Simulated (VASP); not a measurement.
Output of a VASP run:

File OUTCAR:
```
 ion  position               nearest neighbor table
   1  0.000  0.000  0.000-   2 2.49   2 2.49   2 2.49   2 2.49   2 2.49   2 2.49
   2  0.500  0.500  0.500-   1 2.49   1 2.49   1 2.49   1 2.49   1 2.49   1 2.49
  LATTYP: Found a face centered cubic cell.
 ALAT       =     4.9777684740
 Subroutine PRICEL returns:
 Original cell was already a primitive cell.
 Subroutine GETGRP returns: Found 48 space group operations
The static configuration has the point symmetry O_h .
The dynamic configuration has the point symmetry O_h .
 Subroutine INISYM returns: Found 48 space group operations
 Subroutine IBZKPT returns following result:
 Found     29 irreducible k-points:

 Following reciprocal coordinates:
            Coordinates               Weight
  0.000000  0.000000  0.000000      1.000000
  0.125000  0.000000  0.000000      8.000000
  0.250000  0.000000  0.000000      8.000000
  0.375000  0.000000  0.000000      8.000000
  0.500000  0.000000  0.000000      4.000000
  0.125000  0.125000  0.000000      6.000000
  0.250000  0.125000  0.000000     24.000000
  0.375000  0.125000  0.000000     24.000000
  0.500000  0.125000  0.000000     24.000000
 -0.375000  0.125000  0.000000     24.000000
 -0.250000  0.125000  0.000000     24.000000
 -0.125000  0.125000  0.000000     12.000000
  0.250000  0.250000  0.000000      6.000000
  0.375000  0.250000  0.000000     24.000000
  0.500000  0.250000  0.000000     24.000000
 -0.375000  0.250000  0.000000     24.000000
 -0.250000  0.250000  0.000000     12.000000
  0.375000  0.375000  0.000000      6.000000
  0.500000  0.375000  0.000000     24.000000
 -0.375000  0.375000  0.000000     12.000000
  0.500000  0.500000  0.000000      3.000000
  0.375000  0.250000  0.125000     24.000000
  0.500000  0.250000  0.125000     48.000000
 -0.375000  0.250000  0.125000     24.000000
  0.500000  0.375000  0.125000     24.000000
 -0.375000  0.375000  0.125000     48.000000
 -0.250000  0.375000  0.125000     24.000000
 -0.375000  0.500000  0.125000     12.000000
 -0.250000  0.500000  0.250000      6.000000
   k-points           NKPTS =     29   k-points in BZ     NKDIM =     29   number of bands    NBANDS=     11
   number of dos      NEDOS =    301   number of ions     NIONS =      2
   total plane-waves  NPLWV =  21952
   dimension x,y,z NGX =    28 NGY =   28 NGZ =   28
   dimension x,y,z NGXF=    56 NGYF=   56 NGZF=   56
   ions per type =               1   1
   PREC   = accura    normal or accurate (medium, high low for compatibility)
   ISTART =      0    job   : 0-new  1-cont  2-samecut
   ICHARG =      2    charge: 1-file 2-atom 10-const
   ISPIN  =      1    spin polarized calculation?
   LNONCOLLINEAR =      F non collinear calculations
   LSORBIT =      F    spin-orbit coupling
   INIWAV =      1    electr: 0-lowe 1-rand  2-diag
   ENCUT  =  600.0 eV  44.10 Ry    6.64 a.u.   7.03  7.03  7.03*2*pi/ulx,y,z
   NELM   =    100;   NELMIN=  2; NELMDL= -5     # of ELM steps
   EDIFF  = 0.1E-06   stopping-criterion for ELM
   LREAL  =      F    real-space projection
   NLSPLINE    = F    spline interpolate recip. space projectors
   LMAXMIX     =    6 max onsite mixed and CHGCAR
   VOSKOWN=      0    Vosko Wilk Nusair interpolation
   EDIFFG = 0.1E-05   stopping-criterion for IOM
   NSW    =      0    number of steps for IOM
   NBLOCK =      1;   KBLOCK =      1    inner block; outer block
   IBRION =     -1    ionic relax: 0-MD 1-quasi-New 2-CG
   NFREE  =      0    steps in history (QN), initial steepest desc. (CG)
   ISIF   =      2    stress and relaxation
   ISYM   =      2    0-nonsym 1-usesym 2-fastsym
   TEIN   =    0.0    initial temperature
   TEBEG  =    0.0;   TEEND  =   0.0 temperature during run
   SMASS  =  -3.00    Nose mass-parameter (am)
   PSTRESS=    0.0 pullay stress
   NELECT =      14.0000    total number of electrons
   EFERMI =   0.00;   METHOD = LEGACY
   ISMEAR =     0;   SIGMA  =   0.05  broadening in eV -4-tet -1-fermi 0-gaus
   IALGO  =     38    algorithm
...
```

**OSZICAR**
```
       N       E                     dE             d eps       ncg     rms          rms(c)
DAV:   1     0.100697100363E+03    0.10070E+03   -0.67008E+03   654   0.134E+03
DAV:   2    -0.619251665914E+01   -0.10689E+03   -0.10043E+03   973   0.344E+02
DAV:   3    -0.149921041475E+02   -0.87996E+01   -0.85542E+01  1009   0.958E+01
DAV:   4    -0.151492818110E+02   -0.15718E+00   -0.15671E+00   965   0.107E+01
DAV:   5    -0.151515800674E+02   -0.22983E-02   -0.22972E-02   948   0.100E+00    0.165E+01
DAV:   6    -0.133035159147E+02    0.18481E+01   -0.12972E+01  1006   0.300E+01    0.166E+01
DAV:   7    -0.132129035980E+02    0.90612E-01   -0.54759E-01   974   0.707E+00    0.998E+00
DAV:   8    -0.132235909361E+02   -0.10687E-01   -0.83322E-02   975   0.384E+00    0.611E-01
DAV:   9    -0.132231923027E+02    0.39863E-03   -0.35992E-03   802   0.568E-01    0.120E-01
DAV:  10    -0.132235936619E+02   -0.40136E-03   -0.66198E-04   926   0.297E-01    0.770E-02
DAV:  11    -0.132236027956E+02   -0.91337E-05   -0.29068E-05  1001   0.701E-02    0.177E-02
DAV:  12    -0.132236068863E+02   -0.40907E-05   -0.95611E-06   713   0.297E-02    0.149E-03
DAV:  13    -0.132236070238E+02   -0.13752E-06   -0.41468E-07   937   0.658E-03    0.114E-03
DAV:  14    -0.132236071060E+02   -0.82202E-07   -0.45923E-08   418   0.214E-03
   1 F= -.13223607E+02 E0= -.13223607E+02  d E =-.198911E-17
```

**OUTCAR**
```
------------------------ aborting loop because EDIFF is reached ----------------------------------------
  FORCE on cell =-STRESS in cart. coord.  units (eV):
  Direction    XX          YY          ZZ          XY          YZ          ZX
  --------------------------------------------------------------------------------------
  Total       -0.0200132     -0.0200132     -0.0200132      0.0000000      0.0000000     -0.0000000
  in kB       -1.0398775     -1.0398775     -1.0398775      0.0000000      0.0000000     -0.0000000
  external PRESSURE =      -1.0398775 kB  Pullay stress =       0.0000000 kB
  volume of cell :       30.84
      direct lattice vectors                 reciprocal lattice vectors
     0.000000000  2.488884237  2.488884237    -0.200893233  0.200893233  0.200893233
     2.488884237  0.000000000  2.488884237     0.200893233 -0.200893233  0.200893233
     2.488884237  2.488884237  0.000000000     0.200893233  0.200893233 -0.200893233
  FREE ENERGIE OF THE ION-ELECTRON SYSTEM (eV)
  ---------------------------------------------------
  free  energy   TOTEN  =       -13.2236071060 eV

  energy  without entropy=      -13.2236071060  energy(sigma->0) =      -13.22360711
```
(Selected blocks of OUTCAR.)

### POSCAR
```
EuO
1
    0.0000000000     2.4888842370     2.4888842370
    2.4888842370     0.0000000000     2.4888842370
    2.4888842370     2.4888842370     0.0000000000
Eu O
1 1
Direct
  0.0000000000   0.0000000000   0.0000000000
  0.5000000000   0.5000000000   0.5000000000
```

**Question.** Reconstruct the remaining input files.

**Answer.** One answer among several that fit: the input of the run itself, PBE GGA, plane waves, VASP's PBE PAW potentials (set 64).

KPOINTS:
```
Regular mesh
0
Gamma
 8 8 8
```

INCAR:
```
# general
SYSTEM   =  EuO
PREC     =  Accurate
ENCUT    =  600
LREAL    =  .False.
LASPH    =  .True.

# electronic loop
EDIFF    =  1E-7
NELM     =  100
ALGO     =  Normal
LMAXMIX  =  6

# smearing
ISMEAR   =  0
SIGMA    =  0.05

# functional
GGA      =  PE

# ions
ISIF     =  2

# output
LWAVE    =  .False.
LCHARG   =  .False.
```

POTCAR, in this order: Eu_2 O (PBE.64 set). Program: vasp_std.

The 4f electrons are frozen in the core of the lanthanide potential, so 4f levels, which can set the real gap, and their magnetism are missing.

The compound is EuO in the rock salt structure. It was relaxed first, which changed the volume by -9 %.
